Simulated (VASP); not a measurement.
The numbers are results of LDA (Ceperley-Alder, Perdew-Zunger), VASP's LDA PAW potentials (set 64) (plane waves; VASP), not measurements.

VASP ran on this input.

File POSCAR:
```
Li2O
1
    1.8120000000     1.0461590000     2.6566670000
   -1.8120000000     1.0461590000     2.6566670000
    0.0000000000    -2.0923170000     2.6566670000
O Li
1 2
Direct
  0.0000000000   0.0000000000   0.0000000000
  0.2500000000   0.2500000000   0.2500000000
  0.7500000000   0.7500000000   0.7500000000
```

### INCAR
```
SYSTEM = Li2O
PREC = Accurate
ENCUT = 400
EDIFF = 1E-6
NELM = 100
ALGO = Normal
LREAL = .FALSE.
LASPH = .TRUE.
ISMEAR = 0
SIGMA = 0.05
LWAVE = .FALSE.
LCHARG = .FALSE.
ISIF = 2
```

KPOINTS:
```
Automatic mesh
0
G
  4 4 4
0 0 0
```

POTCAR, in this order: O Li_sv (LDA.64 set). Program: vasp_std.

At this cut-off the stress carries a Pulay error, which pulls relaxed volumes low. Gaps are read on the run's mesh, which can miss a band edge.

Q: Predict the energy per atom (σ→0), pressure, largest force, band gap (on the k-mesh).

A: 
```json
{
  "energy per atom (σ→0)": "-5.110 eV/atom",
  "band gap (on the k-mesh)": "3.85 eV",
  "pressure": "-21.52 GPa",
  "largest_force": "0.117 eV/Å"
}
```

### OSZICAR
```
...
DAV:   6    -0.154834225700E+02    0.16839E+01   -0.10894E+01   264   0.190E+01    0.345E+00
DAV:   7    -0.153729417078E+02    0.11048E+00   -0.47569E-01   276   0.497E+00    0.148E+00
DAV:   8    -0.153314168486E+02    0.41525E-01   -0.91617E-02   292   0.321E+00    0.327E-01
DAV:   9    -0.153306067706E+02    0.81008E-03   -0.59046E-03   376   0.694E-01    0.120E-01
DAV:  10    -0.153309427621E+02   -0.33599E-03   -0.67619E-04   286   0.271E-01    0.113E-01
DAV:  11    -0.153307673796E+02    0.17538E-03   -0.25296E-04   276   0.188E-01    0.103E-02
DAV:  12    -0.153307670199E+02    0.35960E-06   -0.33982E-06   352   0.194E-02
   1 F= -.15330767E+02 E0= -.15330767E+02  d E =-.127200E-18
```

The structure comes from a Li2O entry of the Crystallography Open Database. It is a rhombohedrally distorted and strongly stretched form of antifluorite, not the ordinary cubic phase of Li2O, hence the large negative pressure; the gap and energy aren't those of ordinary Li2O either. The cell was not relaxed at this level. The k-mesh is coarse (spacing up to 0.54 per Å, 2π included), so the numbers may not be converged in it. The run is one of a series of settings (KPOINTS 4×4×4 Γ-centred mesh against the base run), some of them coarse on purpose.
